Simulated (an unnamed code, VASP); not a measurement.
# Cross-check of HfC between VASP and the unnamed code, part 2 of 2

One calculation is typed for both programs; each brings its own data sets and cutoff. How far apart do they land? The cell is generated by rule, not measured, and may not be a known phase. The cell is taken from a series of runs on this material, whose earlier steps may have relaxed or scaled it; both programs get it as it stands.

VASP 6.6.1 and the unnamed code.

So far: Set-up; VASP: zone-centre phonons, PBEsol.

The structure was built from a prototype and need not be the compound's stable phase.

## (3) the unnamed code: zone-centre phonons, PBEsol

Level of this step: the unnamed code beside VASP: Kohn-Sham DFT, plane waves, PBEsol (unnamed code).

The unnamed code runs on its default PAW (the set named soft_2) files.

The same cell, functional, mesh and smearing now go to the unnamed code, which takes its cutoff from its data sets.

The input, input.yaml:

```yaml
crystal:
  lattice:
    - [4.2481115977, 0.0, 0.0]
    - [0.0, 4.2481115977, 0.0]
    - [0.0, 0.0, 2.8592715205]
  atoms:
    - { symbol: Hf, position: [0.5, 0.5, 0.0] }
    - { symbol: Hf, position: [0.0, 0.0, 0.0] }
    - { symbol: C, position: [0.0, 0.5, 0.7185518264] }
    - { symbol: C, position: [0.5, 0.0, 0.2814481736] }
kpoints:
  mp_grid: { grid: [10, 10, 14] }
hamiltonian:
  xc: pbesol
scf:
  occupations: { method: methfessel_paxton, width: 0.2 }
output:
  eigenvalues: true
phonons:
  method: dfpt
```

On the command line:

```sh
dft run input.yaml --threads 4 --pin off --max-ram 7168MiB --backend cpu --events-out ev --progress --plain --runs-dir out
```

Numbers of over 12 decimals in the logs are rounded to 6 here.

Output:

```text
zone centre: on kpoints.mp_grid the ground state, and the responses unless they are solved on pairs of k-points, stand on 288 of the mesh's 1400 k-points, reduced under 4 symmetry operations, with k and −k counted as one. Each operation leaves every solved displacement unchanged or reverses it
Engine: dft, aarch64-unknown-linux-gnu
Pseudopotentials: kind: paw
Pseudopotential: Hf, paw, valence charge 26, recommended cutoff 420 eV (normal), Hf.paw
Pseudopotential: C, paw, valence charge 4, recommended cutoff 420 eV (normal), C.paw
Functional definition: PBEsol
  exchange = pbesol_x
  correlation = pbesol_c
Crystal: 4 atoms, lattice volume = 51.600 Å³
Basis set: ecut = 420 eV, 1009 PW (Γ), exchange–correlation on 60×60×40 points (8 copies of the dense FFT grid, shifted against one another)
Bands: 36, of which v1, the nominal top of the filled ones, is band 30 counted from 1 (29 counted from 0)
Symmetry: 16 space group operations
k-points: 288 of 1400 (irreducible under 4 space group operations, time reversal used)
Non-local potential: Hf, projectors of the file, l = 0: 3, l = 1: 2, l = 2: 2, l = 3: 3
Non-local potential: C, projectors of the file, l = 0: 2, l = 1: 2, l = 2: 1
PAW form: soft (Blöchl's): semilocal exchange-correlation on the pseudo side does not see the compensation charge
PAW frozen core: Hf, regenerated for the run's functional, and the local potential with it (the file was generated under x = pbe(κ = 0.804, μ = 0.219515), c = pbe(β = 0.066725))
PAW frozen core: C, regenerated for the run's functional, and the local potential with it (the file was generated under x = pbe(κ = 0.804, μ = 0.219515), c = pbe(β = 0.066725))
PAW one-centre angular grid: Hf, 590 points (default); XC on 64 Gauss nodes
PAW one-centre angular grid: C, 110 points (default); XC on 64 Gauss nodes
Initial density: superposition of atomic densities (neutral atoms: chi_scale 0, normalization atom), corrected by the library's trained network
Initial wavefunctions: pseudopotential atomic-orbital guess
Functional: x = pbesol(κ = 0.804, μ = 0.123457), c = pbesol(β = 0.046)
SCF iter   1: F=—  HF=-31689.077252 eV  |F-HF|=—  |Δ(HF+E_count)|=         —  Δρ=1.35e-2  dr2=1.36e-1  ethr=1.77e-3  ⟨swp⟩=4.1  Hψ=31947  notcnv=0
preconditioner: auto → Kerker (q_TF=auto, 2.798 Å⁻¹)  [metal: Δε(μ)=0.013 eV  Ē_g=16.648 eV  σ=0.200 eV  W_gap=0.06  n_scr=18 (ndim 8)  ℏωp=38.7 eV  f_vac=0.000  D(μ)=1.28/eV (n_scr^D=8)]
SCF iter   2: F=—  HF=-31689.051294 eV  |F-HF|=—  |Δ(HF+E_count)|=   2.60e-2  S|Δr|=    0.00e0  Δρ=4.12e-3  dr2=9.88e-3  ethr=2.26e-4  ⟨swp⟩=1.3  Hψ=12830  notcnv=0
SCF iter   3: F=—  HF=-31689.049903 eV  |F-HF|=—  |Δ(HF+E_count)|=   1.39e-3  S|Δr|=    0.00e0  Δρ=1.57e-3  dr2=1.20e-3  ethr=1.65e-5  ⟨swp⟩=2.0  Hψ=16215  notcnv=0
SCF iter   4: F=—  HF=-31689.049518 eV  |F-HF|=—  |Δ(HF+E_count)|=   3.86e-4  S|Δr|=    0.00e0  Δρ=1.01e-3  dr2=4.30e-4  ethr=2.00e-6  ⟨swp⟩=2.1  Hψ=17311  notcnv=0  defer=1
SCF iter   5: F=—  HF=-31689.049498 eV  |F-HF|=—  |Δ(HF+E_count)|=   2.00e-5  S|Δr|=    0.00e0  Δρ=2.55e-4  dr2=2.47e-5  ethr=7.17e-7  ⟨swp⟩=2.0  Hψ=18602  notcnv=0  defer=1
SCF iter   6: F=—  HF=-31689.049494 eV  |F-HF|=—  |Δ(HF+E_count)|=   3.58e-6  S|Δr|=    0.00e0  Δρ=1.10e-4  dr2=3.34e-6  ethr=4.11e-8  ⟨swp⟩=2.1  Hψ=18736  notcnv=0
SCF iter   7: F=—  HF=-31689.049491 eV  |F-HF|=—  |Δ(HF+E_count)|=   3.22e-6  S|Δr|=    0.00e0  Δρ=4.64e-5  dr2=6.35e-7  ethr=5.57e-9  ⟨swp⟩=2.2  Hψ=17555  notcnv=0
SCF iter   8: F=—  HF=-31689.049490 eV  |F-HF|=—  |Δ(HF+E_count)|=   3.96e-7  S|Δr|=    0.00e0  Δρ=1.32e-5  dr2=5.14e-8  ethr=1.06e-9  ⟨swp⟩=2.6  Hψ=20665  notcnv=0
SCF iter   9: F=—  HF=-31689.049490 eV  |F-HF|=—  |Δ(HF+E_count)|=   5.16e-8  S|Δr|=    0.00e0  Δρ=8.07e-7  dr2=2.47e-10  ethr=8.57e-11  ⟨swp⟩=2.1  Hψ=18706  notcnv=0
SCF iter  10: F=—  HF=-31689.049490 eV  |F-HF|=—  |Δ(HF+E_count)|=  7.13e-10  S|Δr|=    0.00e0  Δρ=1.66e-7  dr2=1.09e-11  ethr=1.00e-12  ⟨swp⟩=3.0  Hψ=21421  notcnv=0
SCF iter  11: F=-31689.049490 eV  HF=-31689.049490 eV  |F-HF|=7.28e-12  |Δ(HF+E_count)|=  3.64e-12  S|Δr|=    0.00e0  Δρ=4.11e-8  dr2=8.42e-13  ethr=1.00e-12  ⟨swp⟩=9.8  Hψ=54243  notcnv=0
SCF 1 converged in 11 iterations: F = -31689.049490 eV  dr2 = 8.42e-13
  greatest PAW one-centre occupation: 0.998 electrons in one spin orbital (limit 2), on the Hf atom at site 1 (counted from 0), in its partial waves of l = 3
DFPT response loops at Γ: preconditioner auto → Kerker (q_TF=auto, 2.798 Å⁻¹) (partly filled bands, converged f_vac=0.000); β = 1.00, the filter's whole step (`scf.mixing.beta` (0.50) is not read by the response loops under this deck's `scf.mixing.preconditioner`; to damp them name `kerker` or `kerker_dos`, under which they read `scf.mixing.beta`, and type it under 1.00, their step now; both keys bind the ground state too); Broyden in place of MSR1
SCF converged after 11 iterations
Stability not checked: this state was not tested for a lower state beside it, because cold or Methfessel-Paxton smearing, or corrected tetrahedra, fill the levels in a way that the test cannot read (fill_not_monotonic; see scf.lower_state_search)
Free energy (F): -31689.049490 eV
Harris-Foulkes:  -31689.049490 eV  (|F-HF|=7.28e-12)
Internal energy: -31689.048495 eV  (E = F + TS)
E sigma→0 (E₀):  -31689.049241 eV
Entropy (-TS):   -0.000996 eV (-0.249 meV/atom)
Fermi energy:    19.515254 eV
--- Per-component energies (eV) ---
  E_band       = 183.023534
  E_kinetic    = 1025.649274
  E_local      = -10391.283544  (includes V_loc(G=0)·N_el)
  E_nonlocal   = -2421.977393
  E_hartree    = 4900.112453
  E_xc         = -692.423130
  E_vxc        = -652.808153  (∫ρ·V_xc dr)
  E_paw        = -13805.654141  (= ΣΔE_a)
  E_vpaw       = 2823.218403  (= ΣTr[D̂ρ^β])
  E_aug_tail   = 0.000010  (compensation charges beyond the density's cutoff)
  E_ewald      = -10306.016408
  E_core_change = 2.544384  (= ΣΔE_core)
  E_smearing   = -0.000996  (= −TS)
  E_closure    = -0.000000  (closes the sum)
  Σ components = -31689.049490   (vs F -31689.049490, Δ=0.00e0)
--- Band table (eV; the first three rows and the last of 288) ---
  k-point 0: bands = [... 26 lower, 17.4112, 17.9324, 18.3751, 19.2175, 19.2175, 21.3245, 23.5224, 24.9363, ... 2 higher]
  k-point 1: bands = [... 26 lower, 17.2703, 17.9839, 18.6550, 19.2122, 19.2122, 20.9737, 23.2456, 24.9040, ... 2 higher]
  k-point 2: bands = [... 26 lower, 16.9028, 18.1328, 19.1695, 19.1695, 19.4754, 20.1060, 22.8793, 24.7787, ... 2 higher]
  k-point 287: bands = [... 26 lower, 16.3464, 16.3464, 17.2785, 17.2785, 22.3884, 22.3884, 22.7989, 22.7989, ... 2 higher]
--- Phonons (Γ-DFPT): 4 representative perturbations + reference, on 288 of 1400 k-points (Σ response iterations 14) ---
  k mesh reduced under 4 symmetry operations, with k and −k counted as one. Each operation leaves every solved displacement unchanged or reverses it
  ASR residual: 2.438e-5 → 0.000e0 eV/Å²; symmetrization residual: 4.587e-7 eV/Å²
  ASR residual per site (eV/Å²): 2.57e-6 2.57e-6 2.44e-5 2.44e-5
  Γ frequencies (cm⁻¹): -44.42 0.00 0.00 0.00 195.40 195.40 342.90 377.55 377.55 386.29 488.21 488.21
  non-analytic LO–TO correction: not included (Born effective charges unavailable; polar crystals: no LO–TO splitting at Γ)
```

Run time: 79 s. Hardware: 4 threads of Arm Neoverse V2, shared host; peak memory 1.8 GiB.

## (4) Side by side

Known differences besides the PAW data sets themselves: the data sets differ in valence electrons: 60 a cell in the unnamed code, 28 in VASP; the data sets hold 60 valence electrons in the unnamed code (default PAW (the set named soft_2) files) and 28 in VASP; the cutoff is 420 eV in the unnamed code and 600 eV in VASP; the unnamed code makes its cores anew for this functional, VASP keeps those of its PBE data sets. Total energies have different zeros and are not compared.

The two programs side by side:

```csv
quantity,unnamed code,VASP,difference
mode 1 (cm⁻¹),-44.4,-43.5,-0.9
mode 5 to 6 (cm⁻¹),195.4,194.8,+0.30 %
mode 7 (cm⁻¹),342.9,343.7,-0.22 %
mode 8 to 9 (cm⁻¹),377.6,380.3,-0.72 %
mode 10 (cm⁻¹),386.3,389.4,-0.80 %
mode 11 to 12 (cm⁻¹),488.2,489.8,-0.33 %
```

## (5) Outcome

| Property | Result |
| --- | --- |
| difference in mode 1 (zone-centre phonons, PBEsol) | -0.93 cm⁻¹ |
| difference in mode 10 (zone-centre phonons, PBEsol) | -0.8 % |

In words: The difference in mode 1 is -0.93 cm⁻¹ (zone-centre phonons, PBEsol). Among the rows given in per cent, the largest difference of the zone-centre phonons, PBEsol pair is in mode 10, -0.8 %. Differences of this kind measure data sets and numerical settings, not the functional's error against experiment.

[Lines on the potential files, build, host, timing and source positions are cut from VASP's logs without a mark.]

[Logs are printed without paths, hosts, clocks, repeated set-up lines and the standing remarks that a program may print on its own settings, such as how far it seeks lower states.]

[Hosts, paths, dates, database ids (printed as entryN), source tags and the programs' standing remarks are cut or masked in the printed files.]
